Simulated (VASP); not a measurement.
# HfBr3 (Fm-3m) in VASP: further runs, part 2 of 2

VASP 6.6.1. Earlier steps stand in the parts before.

### 4 Single point, PBE

This run uses another cell than the first one, of 33.41 Å³/atom.

INCAR

```
PREC = Accurate
ENCUT = 500
EDIFF = 1E-6
ISMEAR = 0
SIGMA = 0.1
LREAL = False
LASPH = True
NELM = 120
ALGO = Normal
ISIF = 2
LWAVE = False
LCHARG = False
GGA = PE
NBANDS = 24
GGA_COMPAT = False
```

KPOINTS

```
Automatic mesh
0
Gamma
  4 4 4
```

POSCAR

```
HfBr3
1.0
    0.0000000000      4.0577315700      4.0577315700
    4.0577315700      0.0000000000      4.0577315700
    4.0577315700      4.0577315700      0.0000000000
Hf Br
1 3
Direct
    0.5000000000      0.5000000000      0.5000000000
    0.0000000000      0.0000000000      0.0000000000
    0.7500000000      0.7500000000      0.7500000000
    0.2500000000      0.2500000000      0.2500000000
```

Potentials or basis: VASP PAW PBE potentials, release 64 (Hf_pv, Br).

Command:

```bash
> cat potpaw_PBE.64/Hf_pv/POTCAR potpaw_PBE.64/Br/POTCAR > POTCAR
> mpirun -np 1 vasp_std > vasp.out
```

OUTCAR:

```text
PREC = Accurate
   ENCUT = 500
   EDIFF = 1E-6
   ISMEAR = 0
   LREAL = False
   LASPH = True
   NELM = 120
   ISIF = 2
   GGA = PE

 ion  position               nearest neighbor table
   1  0.500  0.500  0.500-
   2  0.000  0.000  0.000-
   3  0.750  0.750  0.750-
   4  0.250  0.250  0.250-

  LATTYP: Found a face centered cubic cell.
 ALAT       =     8.1154631400

  Lattice vectors:

 A1 = (   0.0000000000,   4.0577315700,   4.0577315700)
 A2 = (   4.0577315700,   0.0000000000,   4.0577315700)
 A3 = (   4.0577315700,   4.0577315700,   0.0000000000)

Analysis of symmetry for initial positions (statically):
=====================================================================
 Subroutine PRICEL returns:
 Original cell was already a primitive cell.

 Routine SETGRP: Setting up the symmetry group for a
 face centered cubic supercell.

 Subroutine GETGRP returns: Found 48 space group operations
[... 147 lines left out ...]
  ext. energy  EPLUGINS =         0.00000000
  ---------------------------------------------------
  free energy    TOTEN  =       -13.72334189 eV

  energy without entropy =      -13.67277000  energy(sigma->0) =      -13.69805594

 E-fermi :   1.9271     XC(G=0):  -8.5671

 val. band max:        1.9031559286   @ k =   0.5000   0.5000   0.0000
 cond. band min:       1.9296115272   @ k =  -0.2500   0.2500   0.0000
 fundamental gap:      0.0264555987
 Fermi energy:         1.9271364151

 k-point     1 :       0.0000    0.0000    0.0000
  band No.  band energies     occupation
      1     -32.0347      2.00000
      2     -32.0347      2.00000
      3     -32.0347      2.00000
      4     -13.5104      2.00000
      5     -13.0004      2.00000
      6     -11.8666      2.00000
[... 205 lines left out ...]
     23       6.6273      0.00000
     24       7.2834      0.00000

------------------------ aborting loop because EDIFF is reached ----------------------------------------

  FORCE on cell =-STRESS in cart. coord.  units (eV):
  Direction    XX          YY          ZZ          XY          YZ          ZX
  --------------------------------------------------------------------------------------
  -------------------------------------------------------------------------------------
  Total       -8.0291162     -8.0291162     -8.0291162      0.0000000      0.0000000      0.0000000
  in kB      -96.2716438    -96.2716438    -96.2716438      0.0000000      0.0000000      0.0000000
  external PRESSURE =     -96.2716438 kB  Pullay stress =       0.0000000 kB

 VOLUME and BASIS-vectors are now :
 -----------------------------------------------------------------------------
  energy-cutoff  :      500.00
  volume of cell :      133.62
      direct lattice vectors                 reciprocal lattice vectors
     0.000000000  4.057731570  4.057731570    -0.123221557  0.123221557  0.123221557
     4.057731570  0.000000000  4.057731570     0.123221557 -0.123221557  0.123221557
     4.057731570  4.057731570  0.000000000     0.123221557  0.123221557 -0.123221557

 POSITION                                       TOTAL-FORCE (eV/Angst)
 -----------------------------------------------------------------------------------
      4.05773      4.05773      4.05773         0.000000      0.000000     -0.000000
      0.00000      0.00000      0.00000         0.000000      0.000000     -0.000000
      6.08660      6.08660      6.08660         0.000000      0.000000      0.000000
      2.02887      2.02887      2.02887        -0.000000     -0.000000     -0.000000
 -----------------------------------------------------------------------------------
    total drift:                               -0.000000     -0.000000      0.000000

  FREE ENERGIE OF THE ION-ELECTRON SYSTEM (eV)
  ---------------------------------------------------
  free  energy   TOTEN  =       -13.7233418897 eV

  energy  without entropy=      -13.6727699966  energy(sigma->0) =      -13.69805594
```

OSZICAR:

```text
N       E                     dE             d eps       ncg     rms          rms(c)
DAV:   1     0.148028297351E+03    0.14803E+03   -0.13033E+04   384   0.104E+03
DAV:   2    -0.693561039174E+01   -0.15496E+03   -0.14647E+03   536   0.213E+02
DAV:   3    -0.186346938524E+02   -0.11699E+02   -0.11599E+02   496   0.513E+01
[... 11 lines left out ...]
DAV:  15    -0.137233476108E+02    0.31286E-03   -0.75718E-04   416   0.132E-01    0.591E-02
DAV:  16    -0.137233453812E+02    0.22296E-05   -0.50213E-05   384   0.362E-02    0.355E-02
DAV:  17    -0.137233448586E+02    0.52264E-06   -0.31381E-05   400   0.208E-02    0.173E-02
DAV:  18    -0.137233413527E+02    0.35059E-05   -0.56098E-06   376   0.112E-02    0.769E-03
DAV:  19    -0.137233418897E+02   -0.53699E-06   -0.54232E-07   208   0.358E-03
   1 F= -.13723342E+02 E0= -.13698056E+02  d E =-.505719E-01
```

stdout:

```text
POSCAR found type information on POSCAR HfBr
 POSCAR found :  2 types and       4 ions
 scaLAPACK will be used
 LDA part: xc-table for (Slater+PW92), standard interpolation
 POSCAR, INCAR and KPOINTS ok, starting setup
 FFT: planning ... GRIDC
 FFT: planning ... GRID_SOFT
 FFT: planning ... GRID
 WAVECAR not read
 entering main loop
```

Wall time 44 s (1 thread of Intel Xeon 8481C, shared host); peak memory 0.25 GiB.

What came out:

```
Free energy            : -13.7233 eV
Pressure               : -9.6 GPa
Band gap on the k mesh : zero (an odd number of electrons rules out a gap without spin polarisation)
```

Caveat: the cell stands under tension; spin-orbit coupling is left out, which moves the levels of the heavy elements; an odd number of electrons without spin polarisation forces a metal; a magnetic or distorted state may lie lower.

### 5 Summary

| task | cell | k mesh | gap on the mesh (eV) | pressure (GPa) |
| --- | --- | --- | --- | --- |
| single point | a = 5.015 Å, angles 60.0°, 4 atoms | 12 × 12 × 12 | none | -0.3 |
| relaxation of cell and atoms | relaxed from a = 5.738 Å, angles 60.0°, 4 atoms | 4 × 4 × 4 | none | 0.1 |
| single point | a = 5.738 Å, angles 60.0°, 4 atoms | 4 × 4 × 4 | none | -9.6 |

Alike in all rows: level PBE; potentials or basis VASP PAW PBE potentials, release 64 (Hf_pv, Br); no spin polarisation; cutoff (eV) 500; smearing gaussian 0.1 eV.

Caveats: spin-orbit coupling is left out, which moves the levels of the heavy elements; an odd number of electrons without spin polarisation forces a metal; a magnetic or distorted state may lie lower; the volume moved by over 15 % at a fixed basis, so the end points are rough (at least some runs); the cell stands under tension (at least some runs).

Total energies depend on the potentials used, so only differences within one code and one set of settings carry meaning.

The gap in the log of VASP goes by the Fermi energy; the results here count the filled bands.